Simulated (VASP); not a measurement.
Computed with modified Becke-Johnson potential (mBJ), VASP's PBE PAW potentials (set 64) (plane waves; VASP).

VASP input:

POSCAR:
```
Sn
1
    4.7909809821     0.0000000000     0.0000000000
    0.0000000000     4.6970401786     0.0000000000
    0.0000000000     0.0000000000     6.3185101877
Sn
4
Direct
  0.0000000000   0.0000000000   0.0017850712
  0.5000000000   0.0000000000   0.2482149288
  0.5000000000   0.5000000000   0.5017850712
  0.0000000000   0.5000000000   0.7482149288
```

File KPOINTS_OPT:
```
k-points along high-symmetry lines
15
Line-mode
Reciprocal
  0.000000   0.000000   0.000000 ! GAMMA
  0.500000   0.500000   0.000000 ! S

  0.000000   0.000000   0.000000 ! GAMMA
  0.000000   0.000000   0.500000 ! Z

  0.000000   0.000000   0.000000 ! GAMMA
  0.500000   0.000000   0.000000 ! X

  0.000000   0.000000   0.000000 ! GAMMA
  0.000000   0.500000   0.000000 ! Y

  0.000000   0.000000   0.000000 ! GAMMA
  0.500000   0.000000   0.500000 ! U

  0.000000   0.000000   0.000000 ! GAMMA
  0.000000   0.500000   0.500000 ! T

  0.500000   0.500000   0.000000 ! S
  0.500000   0.500000   0.500000 ! R

  0.000000   0.000000   0.500000 ! Z
  0.500000   0.500000   0.500000 ! R
```

**INCAR**
```
SYSTEM=Sn
PREC=Accurate; ENCUT=400; LREAL=.False.
LASPH=.True.
EDIFF=1E-6; NELM=200; ALGO=Normal
LMAXMIX=4; LMIXTAU=.True.
ISMEAR=0; SIGMA=0.05
METAGGA=MBJ
ISIF=0
LWAVE=.False.; LCHARG=.False.; LORBIT=11
```

File KPOINTS:
```
Automatic mesh
0
Gamma
5 5 4
0 0 0
```

POTCAR, in this order: Sn_d (PBE.64 set). Program: vasp_std. Read from the step before: WAVECAR.

What VASP printed:

### OSZICAR
```
       N       E                     dE             d eps       ncg     rms          rms(c)
DAV:   1     0.117542081551E+04    0.11754E+04   -0.25740E+00  2401   0.142E+01    0.134E+00
DAV:   2     0.117524163563E+04   -0.17918E+00   -0.14866E+00  1782   0.836E+00    0.189E+00
DAV:   3     0.117530689419E+04    0.65259E-01   -0.98830E-02  2868   0.157E+00    0.190E+00
DAV:   4     0.117530176401E+04   -0.51302E-02   -0.10267E-03  2679   0.170E-01    0.192E+00
DAV:   5     0.117546661067E+04    0.16485E+00   -0.34295E-02  1784   0.112E+00    0.183E+00
DAV:   6     0.117599678193E+04    0.53017E+00   -0.27975E-01  1841   0.499E+00    0.143E+00
DAV:   7     0.117598162227E+04   -0.15160E-01   -0.55300E-02  1840   0.261E+00    0.144E+00
DAV:   8     0.117605746323E+04    0.75841E-01   -0.35151E-03  1869   0.343E-01    0.129E+00
DAV:   9     0.117635927847E+04    0.30182E+00   -0.79602E-03  2461   0.998E-01    0.682E-01
DAV:  10     0.117632124519E+04   -0.38033E-01   -0.48639E-03  1790   0.419E-01    0.679E-01
DAV:  11     0.117630380355E+04   -0.17442E-01   -0.32871E-04  2079   0.178E-01    0.772E-01
DAV:  12     0.117647058832E+04    0.16678E+00   -0.32744E-03  2261   0.662E-01    0.337E-01
DAV:  13     0.117652599581E+04    0.55407E-01   -0.50510E-04  1807   0.166E-01    0.149E-01
DAV:  14     0.117659790245E+04    0.71907E-01   -0.10728E-03  2165   0.383E-01    0.198E-01
DAV:  15     0.117659954873E+04    0.16463E-02   -0.52222E-04  2129   0.267E-01    0.189E-01
DAV:  16     0.117660351102E+04    0.39623E-02   -0.36433E-05  2543   0.445E-02    0.187E-01
DAV:  17     0.117658942641E+04   -0.14085E-01   -0.16227E-04  2369   0.145E-01    0.122E-01
DAV:  18     0.117657940643E+04   -0.10020E-01   -0.19899E-04  2147   0.148E-01    0.884E-02
DAV:  19     0.117656939553E+04   -0.10011E-01   -0.45242E-05  2449   0.640E-02    0.668E-02
DAV:  20     0.117656635165E+04   -0.30439E-02   -0.33932E-06  1442   0.114E-02    0.591E-02
DAV:  21     0.117655020299E+04   -0.16149E-01   -0.93001E-05  2436   0.110E-01    0.200E-02
DAV:  22     0.117654469909E+04   -0.55039E-02   -0.13407E-05  1869   0.274E-02    0.765E-03
DAV:  23     0.117654492892E+04    0.22983E-03   -0.13822E-06  1245   0.867E-03    0.780E-03
DAV:  24     0.117654287590E+04   -0.20530E-02   -0.69453E-07   939   0.979E-03    0.173E-03
DAV:  25     0.117654205153E+04   -0.82436E-03   -0.44598E-07   996   0.457E-03    0.109E-03
DAV:  26     0.117654193319E+04   -0.11834E-03   -0.16276E-07   923   0.220E-03    0.849E-04
DAV:  27     0.117654222280E+04    0.28961E-03   -0.60748E-08   924   0.223E-03    0.313E-04
DAV:  28     0.117654232067E+04    0.97866E-04   -0.22818E-08   923   0.138E-03    0.116E-04
DAV:  29     0.117654232163E+04    0.95919E-06   -0.70371E-09   921   0.656E-04
   1 F= 0.11765423E+04 E0= 0.11765423E+04  d E =-.215469E-07
       N       E                     dE             ncg
       N       E                     dE             ncg
       N       E                     dE             ncg
       N       E                     dE             ncg
       N       E                     dE             ncg
```

**OUTCAR**
```
------------------------ aborting loop because EDIFF is reached ----------------------------------------
  volume of cell :      142.19
      direct lattice vectors                 reciprocal lattice vectors
     4.790980982  0.000000000  0.000000000     0.208725521  0.000000000  0.000000000
     0.000000000  4.697040179  0.000000000     0.000000000  0.212900031  0.000000000
     0.000000000  0.000000000  6.318510188     0.000000000  0.000000000  0.158265156
 POSITION                                       TOTAL-FORCE (eV/Angst)
 -----------------------------------------------------------------------------------
      0.00000      0.00000      0.01128        -0.000000      0.000000     -0.096999
      2.39549      0.00000      1.56835         0.000000      0.000000      0.096999
      2.39549      2.34852      3.17053        -0.000000     -0.000000     -0.096999
      0.00000      2.34852      4.72760        -0.000000     -0.000000      0.096999
 -----------------------------------------------------------------------------------
    total drift:                                0.000000     -0.000000     -0.000000
  FREE ENERGIE OF THE ION-ELECTRON SYSTEM (eV)
  ---------------------------------------------------
  free  energy   TOTEN  =      1176.5423216271 eV

  energy  without entropy=     1176.5423216486  energy(sigma->0) =     1176.54232164

     CMBJ =    1.0000

     CMBJA=   -0.0120

     CMBJB=    1.0230

     CMBJE=    0.5000

    CMBJ =    1.1933

 total charge

# of ion       s       p       d       tot
------------------------------------------
    1        1.035   1.208   9.964  12.207
    2        1.035   1.208   9.964  12.207
    3        1.035   1.208   9.964  12.207
    4        1.035   1.208   9.964  12.207
--------------------------------------------------
tot          4.141   4.834  39.855  48.830
```
(Selected blocks of OUTCAR.)

OUTCAR:
```
 val. band max:        5.1892742767   @ k =   0.0000   0.0000   0.0000

 cond. band min:       5.5082243465   @ k =   0.0000   0.0000   0.0000


 Fermi energy:         5.3487445705

 k-point     1 :       0.0000    0.0000    0.0000
  band No.  band energies     occupation
      1     -16.9257      2.00000
      2     -16.9106      2.00000
      3     -16.8972      2.00000
      4     -16.8905      2.00000
      5     -16.8690      2.00000
      6     -16.8055      2.00000
      7     -16.7989      2.00000
      8     -16.7840      2.00000
      9     -16.7811      2.00000
     10     -16.6569      2.00000
     11     -16.6557      2.00000
     12     -16.6375      2.00000
     13     -16.6207      2.00000
     14     -16.5847      2.00000
     15     -16.5647      2.00000
     16     -16.5524      2.00000
     17     -16.5384      2.00000
     18     -16.5226      2.00000
     19     -16.5180      2.00000
     20     -16.5100      2.00000
     21      -5.0321      2.00000
     22      -1.9711      2.00000
     23      -1.8999      2.00000
     24       2.6177      2.00000
     25       2.7904      2.00000
     26       4.6604      2.00000
     27       5.0508      2.00000
     28       5.1893      1.99999
     29       5.5082      0.00001
     30       6.0583      0.00000
     31       6.3080      0.00000
     32       7.3496      0.00000
     33       7.5185      0.00000

 k-point     2 :       0.2000    0.0000    0.0000
  band No.  band energies     occupation
      1     -16.9341      2.00000
      2     -16.9258      2.00000
      3     -16.9084      2.00000
      4     -16.9014      2.00000
      5     -16.8717      2.00000
      6     -16.7884      2.00000
      7     -16.7852      2.00000
      8     -16.7782      2.00000
      9     -16.7295      2.00000
     10     -16.6879      2.00000
     11     -16.6675      2.00000
     12     -16.6502      2.00000
     13     -16.6212      2.00000
     14     -16.6023      2.00000
     15     -16.5804      2.00000
...
```

mBJ is a potential without an energy functional, so only the levels count. Unless said otherwise, spin-orbit coupling is left out, though it shifts the bands of the heavy elements here.

The compound is Sn in the diamond structure, grey tin, stable below 13 °C. This cell is strained as in a (001) film, with a held 2 % longer than b; both in-plane edges are longer, and c is shorter, than in the cubic starting structure (4.588 Å in plane, c = 6.489 Å). The band edges printed above are those of the 5×5×4 mesh alone and do not mark a real gap: with the k-points along the lines included, the gap is zero and the cell comes out metallic.
